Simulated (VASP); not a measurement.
# Au2S (P4_2/mnm) in VASP: further runs

Au2S is run at these levels: PBE; tasks: single point.

Everything below comes from runs of VASP 6.6.1. Logs are shortened: lines on timing, memory, paths and dates and some standing lists are left out, and cuts for length are marked.

### 1 The cell of the first run

The structure is tetragonal, space group P4_2/mnm (No. 136). Conventional cell: a = 5.875 Å, b = 5.875 Å, c = 3.784 Å, α = 90.00°, β = 90.00°, γ = 90.00°. S (site symmetry mmm) has 6 Au at 2.49 to 2.54 Å within 3.3 Å. Au (site symmetry m2m) has 3 S at 2.49 to 2.54 Å and 1 Au at 3.22 Å within 3.3 Å.

### 2 Single point, PBE, collinear spin

Input file INCAR:

```
PREC = Accurate
ENCUT = 520
EDIFF = 1E-6
ISMEAR = 0
SIGMA = 0.1
LREAL = False
LASPH = True
NELM = 150
ALGO = Normal
ISIF = 2
LWAVE = False
LCHARG = False
ISPIN = 2
MAGMOM = 0 0 1 1 1 1
LORBIT = 11
LMAXMIX = 4
GGA = PE
NBANDS = 41
```

Input file KPOINTS:

```
regular mesh
0
Gamma
  4 4 6
```

Input file POSCAR:

```
Au2S
1.0
    5.8749609235      0.0000000000      0.0000000000
    0.0000000000      5.8749609235      0.0000000000
    0.0000000000      0.0000000000      3.7840682135
S Au
2 4
Direct
    0.0000000000      0.0000000000      0.0000000000
    0.5000000000      0.5000000000      0.5000000000
    0.3060000000      0.3060000000      0.0000000000
    0.1940000000      0.8060000000      0.5000000000
    0.6940000000      0.6940000000      0.0000000000
    0.8060000000      0.1940000000      0.5000000000
```

Potentials or basis: VASP PAW PBE potentials, release 64 (S, Au).

Started as:

```console
cat potpaw_PBE.64/S/POTCAR potpaw_PBE.64/Au/POTCAR > POTCAR
mpirun -np 1 vasp_std > vasp.out
```

OUTCAR:

```text
PREC = Accurate
   ENCUT = 520
   EDIFF = 1E-6
   ISMEAR = 0
   LREAL = False
   LASPH = True
   NELM = 150
   ISIF = 2
   ISPIN = 2
   LORBIT = 11
   GGA = PE

 ion  position               nearest neighbor table
   1  0.000  0.000  0.000-   4 2.49   6 2.49   4 2.49   6 2.49   5 2.54   3 2.54
   2  0.500  0.500  0.500-   3 2.49   5 2.49   3 2.49   5 2.49   4 2.54   6 2.54
   3  0.306  0.306  0.000-   2 2.49   2 2.49   1 2.54   5 3.22   6 3.56   4 3.56   4 3.56   6 3.56
                             4 3.56   4 3.56   6 3.56   6 3.56
   4  0.194  0.806  0.500-   1 2.49   1 2.49   2 2.54   6 3.22   3 3.56   5 3.56   3 3.56   5 3.56
                             3 3.56   3 3.56   5 3.56   5 3.56
   5  0.694  0.694  0.000-   2 2.49   2 2.49   1 2.54   3 3.22   6 3.56   4 3.56   4 3.56   6 3.56
                             6 3.56   6 3.56   4 3.56   4 3.56
   6  0.806  0.194  0.500-   1 2.49   1 2.49   2 2.54   4 3.22   5 3.56   3 3.56   3 3.56   5 3.56
                             5 3.56   5 3.56   3 3.56   3 3.56

  LATTYP: Found a simple tetragonal cell.
 ALAT       =     5.8749609235
 C/A-ratio  =     0.6441010013

  Lattice vectors:

 A1 = (   5.8749609235,   0.0000000000,   0.0000000000)
 A2 = (   0.0000000000,   5.8749609235,   0.0000000000)
 A3 = (   0.0000000000,   0.0000000000,   3.7840682135)

Analysis of symmetry for initial positions (statically):
=====================================================================
 Subroutine PRICEL returns:
 Original cell was already a primitive cell.

 Routine SETGRP: Setting up the symmetry group for a
 simple tetragonal supercell.

 Subroutine GETGRP returns: Found 16 space group operations
 (whereof  8 operations were pure point group operations)
 out of a pool of 16 trial point group operations.

The static configuration has the point symmetry D_2h.
 The point group associated with its full space group is D_4h.

Analysis of symmetry for dynamics (positions and initial velocities):
=====================================================================
 Subroutine PRICEL returns:
 Original cell was already a primitive cell.

 Routine SETGRP: Setting up the symmetry group for a
 simple tetragonal supercell.

 Subroutine GETGRP returns: Found 16 space group operations
 (whereof  8 operations were pure point group operations)
 out of a pool of 16 trial point group operations.

The dynamic configuration has the point symmetry D_2h.
 The point group associated with its full space group is D_4h.

Analysis of structural, dynamic, and magnetic symmetry:
=====================================================================
 Subroutine PRICEL returns:
 Original cell was already a primitive cell.

 Routine SETGRP: Setting up the symmetry group for a
 simple tetragonal supercell.

 Subroutine GETGRP returns: Found 16 space group operations
 (whereof  8 operations were pure point group operations)
 out of a pool of 16 trial point group operations.

The overall configuration has the point symmetry D_2h.
 The point group associated with its full space group is D_4h.

 Subroutine INISYM returns: Found 16 space group operations
 (whereof  8 operations are pure point group operations),
 and found     1 'primitive' translations

----------------------------------------------------------------------------------------

                                     Primitive cell

  volume of cell :     130.6077

  direct lattice vectors                    reciprocal lattice vectors
     5.874960923  0.000000000  0.000000000     0.170213898  0.000000000  0.000000000
     0.000000000  5.874960923  0.000000000     0.000000000  0.170213898  0.000000000
     0.000000000  0.000000000  3.784068213     0.000000000  0.000000000  0.264265849

  length of vectors
     5.874960923  5.874960923  3.784068213     0.170213898  0.170213898  0.264265849

  position of ions in fractional coordinates (direct lattice)
     0.000000000  0.000000000  0.000000000
     0.500000000  0.500000000  0.500000000
     0.306000000  0.306000000  0.000000000
     0.194000000  0.806000000  0.500000000
     0.694000000  0.694000000  0.000000000
     0.806000000  0.194000000  0.500000000

  ion indices of the primitive-cell ions
   primitive index   ion index
                 1           1
                 2           2
                 3           3
                 4           4
                 5           5
[... 56 lines left out ...]
   total plane-waves  NPLWV =  64512
   dimension x,y,z NGX =    48 NGY =   48 NGZ =   28
   dimension x,y,z NGXF=    96 NGYF=   96 NGZF=   56
   ions per type =               2   4
   NGX,Y,Z   is equivalent  to a cutoff of  13.58, 13.58, 12.30 a.u.
   NGXF,Y,Z  is equivalent  to a cutoff of  27.17, 27.17, 24.60 a.u.
 SYSTEM =  unknown system
   PREC   = accura    normal or accurate (medium, high low for compatibility)
   ISTART =      0    job   : 0-new  1-cont  2-samecut
   ICHARG =      2    charge: 1-file 2-atom 10-const
   ISPIN  =      2    spin polarized calculation?
   LNONCOLLINEAR =      F non collinear calculations
   LSORBIT =      F    spin-orbit coupling
   LASPH  =      T    aspherical Exc in radial PAW
   ENCUT  =  520.0 eV  38.22 Ry    6.18 a.u.  10.92 10.92  7.04*2*pi/ulx,y,z
   NELM   =    150;   NELMIN=  2; NELMDL= -5     # of ELM steps
   EDIFF  = 0.1E-05   stopping-criterion for ELM
   LREAL  =      F    real-space projection
   EDIFFG = 0.1E-04   stopping-criterion for IOM
   NSW    =      0    number of steps for IOM
   IBRION =     -1    ionic relax: 0-MD 1-quasi-New 2-CG
   NFREE  =      0    steps in history (QN), initial steepest desc. (CG)
   ISIF   =      2    stress and relaxation
   ISYM   =      2    0-nonsym 1-usesym 2-fastsym
   POTIM  = 0.5000    time-step for ionic-motion
   TEBEG  =    0.0;   TEEND  =   0.0 temperature during run
   PSTRESS=    0.0 pullay stress
   NELECT =      56.0000    total number of electrons
   NUPDOWN=      -1.0000    fix difference up-down
   EMIN   =  10.00;   EMAX   =-10.00  energy-range for DOS
   EFERMI =   0.00;   METHOD = LEGACY
   ISMEAR =     0;   SIGMA  =   0.10  broadening in eV -4-tet -1-fermi 0-gaus
   EFERMI_NEDOS =   21; number of points for ismear=-14 and -15
   IALGO  =     38    algorithm
   IMIX   =      4    mixing-type and parameters
     AMIX     =   0.40;   BMIX     =  1.00
     AMIX_MAG =   1.60;   BMIX_MAG =  1.00
  volume/ion in A,a.u.               =      21.77       146.90
  Fermi-wavevector in a.u.,A,eV,Ry     =   1.234472  2.332814 20.734201  1.523921
  Thomas-Fermi vector in A             =   2.369161
   LORBIT       =     11    0 simple, 1 ext, 2 COOP (PROOUT), +10 PAW based schemes
   GGA     = PE    functional components
   LHFCALC =     F    Hartree Fock is set to
   AEXX    =    0.0000 exact exchange contribution
   IVDW    =     0    specifies the selected vdW correction
   LEPSILON=     F    determine dielectric tensor
   LRPA    =     F    only Hartree local field effects (RPA)
 spin polarized calculation
 Gauss-broadening in eV      SIGMA  =   0.10
  energy-cutoff  :      520.00
  volume of cell :      130.61
 maximum number of plane-waves:      3546
 NGX is ok and might be reduce to    48
   NGX = 21   NGY = 21   NGZ = 15

 number of electron      56.0000006 magnetization       0.0022788

 number of electron      56.0000006 magnetization      -0.0001885

 Free energy of the ion-electron system (eV)
  ---------------------------------------------------
  ext. energy  EPLUGINS =         0.00000000
  ---------------------------------------------------
  free energy    TOTEN  =       -18.75373666 eV

  energy without entropy =      -18.74835518  energy(sigma->0) =      -18.75104592

 E-fermi :   5.7897     XC(G=0): -10.4285

 val. band max:        5.7644113164   @ k =   0.5000   0.0000   0.0000
 cond. band min:       5.8551483241   @ k =   0.5000   0.2500   0.0000
 fundamental gap:      0.0907370077
 Fermi energy:         5.7896566662

 spin component 1

 k-point     1 :       0.0000    0.0000    0.0000
  band No.  band energies     occupation
      1      -9.0252      1.00000
      2      -8.3070      1.00000
      3      -1.2469      1.00000
      4      -1.2469      1.00000
      5      -1.0671      1.00000
      6      -0.0502      1.00000
[... 1021 lines left out ...]
     39      15.8135      0.00000
     40      15.8159      0.00000
 Fermi energy:         5.7896566662

 spin component 2

 k-point     1 :       0.0000    0.0000    0.0000
  band No.  band energies     occupation
      1      -9.0252      1.00000
      2      -8.3071      1.00000
      3      -1.2470      1.00000
      4      -1.2470      1.00000
      5      -1.0671      1.00000
      6      -0.0502      1.00000
[... 1021 lines left out ...]
     39      15.8131      0.00000
     40      15.8183      0.00000
 [bands above 40 left out]

------------------------ aborting loop because EDIFF is reached ----------------------------------------

  FORCE on cell =-STRESS in cart. coord.  units (eV):
  Direction    XX          YY          ZZ          XY          YZ          ZX
  --------------------------------------------------------------------------------------
  -------------------------------------------------------------------------------------
  Total        0.5270788      0.5270788      3.6266728      0.0000000      0.0000000      0.0000000
  in kB        6.4657249      6.4657249     44.4887327      0.0000000      0.0000000      0.0000000
  external PRESSURE =      19.1400609 kB  Pullay stress =       0.0000000 kB

 VOLUME and BASIS-vectors are now :
 -----------------------------------------------------------------------------
  energy-cutoff  :      520.00
  volume of cell :      130.61
      direct lattice vectors                 reciprocal lattice vectors
     5.874960923  0.000000000  0.000000000     0.170213898  0.000000000  0.000000000
     0.000000000  5.874960923  0.000000000     0.000000000  0.170213898  0.000000000
     0.000000000  0.000000000  3.784068213     0.000000000  0.000000000  0.264265849

 POSITION                                       TOTAL-FORCE (eV/Angst)
 -----------------------------------------------------------------------------------
      0.00000      0.00000      0.00000        -0.000000      0.000000      0.000000
      2.93748      2.93748      1.89203        -0.000000      0.000000      0.000000
      1.79774      1.79774      0.00000        -0.567141     -0.567141      0.000000
      1.13974      4.73522      1.89203         0.567141     -0.567141      0.000000
      4.07722      4.07722      0.00000         0.567141      0.567141      0.000000
      4.73522      1.13974      1.89203        -0.567141      0.567141      0.000000
 -----------------------------------------------------------------------------------
    total drift:                                0.000000      0.000000     -0.000000

  FREE ENERGIE OF THE ION-ELECTRON SYSTEM (eV)
  ---------------------------------------------------
  free  energy   TOTEN  =       -18.7537366598 eV

  energy  without entropy=      -18.7483551779  energy(sigma->0) =      -18.75104592

 total charge

# of ion       s       p       d       tot
------------------------------------------
    1        1.361   2.209   0.000   3.570
    2        1.361   2.209   0.000   3.570
    3        0.548   0.229   8.834   9.611
    4        0.548   0.229   8.834   9.611
    5        0.548   0.229   8.834   9.611
    6        0.548   0.229   8.834   9.611
--------------------------------------------------
tot          4.915   5.332  35.338  45.585

 magnetization (x)

# of ion       s       p       d       tot
------------------------------------------
    1       -0.000   0.000   0.000   0.000
    2       -0.000   0.000   0.000   0.000
    3       -0.000  -0.000   0.000   0.000
    4       -0.000  -0.000   0.000   0.000
    5       -0.000  -0.000   0.000   0.000
    6       -0.000  -0.000   0.000   0.000
--------------------------------------------------
tot         -0.000  -0.000   0.000   0.000
```

Wall time 2.1 min (1 thread of Intel Xeon Platinum 8559C (Emerald Rapids), shared host); peak memory 0.39 GiB.

Results:

| Quantity | Value |
| --- | --- |
| Free energy | -18.7537 eV |
| Pressure | 1.9 GPa |
| Largest force | 0.802 eV/Å |
| Band gap on the k mesh | zero (filled and empty bands overlap) |
| Net moment | 0.00 μB per cell |
| Valence electrons inside the program's atomic spheres | S 3.57; Au 9.61 |

Forces on the atoms (eV/Å):
```
S    0.000  0.000  0.000
S    0.000  0.000  0.000
Au  -0.567 -0.567  0.000
Au   0.567 -0.567  0.000
Au   0.567  0.567  0.000
Au  -0.567  0.567  0.000
```

Caveat: spin-orbit coupling is left out, which moves the levels of the heavy elements.

### 3 Single point, PBE

This run uses another cell than the first one, of 21.61 Å³/atom.

Input file INCAR:

```
PREC = Accurate
ENCUT = 520
EDIFF = 1E-6
ISMEAR = 0
SIGMA = 0.1
LREAL = F
LASPH = T
NELM = 100
ALGO = Normal
ISIF = 2
LWAVE = F
LCHARG = T
GGA = PE
LELF = T
LVHAR = T
NBANDS = 37
```

Input file KPOINTS:

```
Automatic mesh
0
Gamma
  6 6 12
```

Input file POSCAR:

```
Au2S
1.0
    6.2551755603      0.0000000000      0.0000000000
    0.0000000000      6.2551755603      0.0000000000
    0.0000000000      0.0000000000      3.3144692633
S Au
2 4
Direct
    0.0000000000      0.0000000000      0.0000000000
    0.5000000000      0.5000000000      0.5000000000
    0.2763284287      0.2763284287      0.0000000000
    0.2236715713      0.7763284287      0.5000000000
    0.7236715713      0.7236715713      0.0000000000
    0.7763284287      0.2236715713      0.5000000000
```

Potentials or basis: VASP PAW PBE potentials, release 64 (S, Au).

Started as:

```console
cat potpaw_PBE.64/S/POTCAR potpaw_PBE.64/Au/POTCAR > POTCAR
mpirun -np 1 vasp_std > vasp.out
```

Wall time 2.2 min (1 thread of Intel Xeon Platinum 8559C (Emerald Rapids), shared host); peak memory 0.41 GiB.

Results (log left out):

| Item | Value |
| --- | --- |
| Free energy | -19.0985 eV |
| Pressure | -0.2 GPa |
| Band gap on the k mesh | zero (bands 28 and 29 overlap by 0.64 eV) |

Forces on the atoms (eV/Å):
```
S    0.000  0.000  0.000
S    0.000  0.000  0.000
Au   0.002  0.002  0.000
Au  -0.002  0.002  0.000
Au  -0.002 -0.002  0.000
Au   0.002 -0.002  0.000
```

Levels at points of the mesh, in eV from the Fermi level:
| k point | band 26 | band 27 | band 28 | band 29 | band 30 | band 31 |
| --- | --- | --- | --- | --- | --- | --- |
| (0.00, 0.00, 0.00) | -2.09 | -1.34 | -0.93 | -0.37 | 0.42 | 1.07 |
| (0.50, 0.00, 0.00) | -2.19 | -0.09 | -0.09 | 1.29 | 1.29 | 2.23 |
| (0.50, 0.50, 0.00) | -1.52 | -0.73 | -0.73 | 0.07 | 0.07 | 3.36 |
| (0.00, 0.00, 0.50) | -1.42 | -0.95 | -0.95 | 1.53 | 1.53 | 2.06 |
| (0.50, 0.00, 0.50) | -1.45 | -0.67 | -0.67 | 0.11 | 0.11 | 2.33 |
| (0.50, 0.50, 0.50) | -1.77 | -1.29 | -1.29 | 1.14 | 1.14 | 2.87 |

Caveat: spin-orbit coupling is left out, which moves the levels of the heavy elements.
